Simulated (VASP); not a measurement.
A periodic (001) film of InP (zinc blende) strained in the plane along one face diagonal of the cubic cell (not along a cube edge). The other in-plane diagonal is held at its unstrained length, and the normal axis and ions are relaxed with PBEsol. Strains count from a cell relaxed on a coarse 5×5×4 mesh, which came out slightly tetragonal (4.169 Å along half the face diagonal, 5.846 Å along the normal) though zinc blende is cubic. The valence bands are thus already split a little at zero strain, and the gaps carry this offset. Gaps from mBJ in VASP (PAW), over mesh and path in the film cell's folded zone.

Unless said otherwise, spin-orbit coupling is left out, though it shifts the bands of the heavy elements here.

```csv
strain (%),gap (eV)
-1,1.603
+1,1.530
```

Take the line through the two rows and predict the gap at -2 %.

The slope is -0.036 eV per cent, which gives 1.567 + (-0.036)(-2) = 1.64 eV. The run gave 1.56 eV, -0.08 eV from the line, so the dependence isn't linear over this range; another valley or band may have taken over.

The compound is InP in the zinc blende structure.
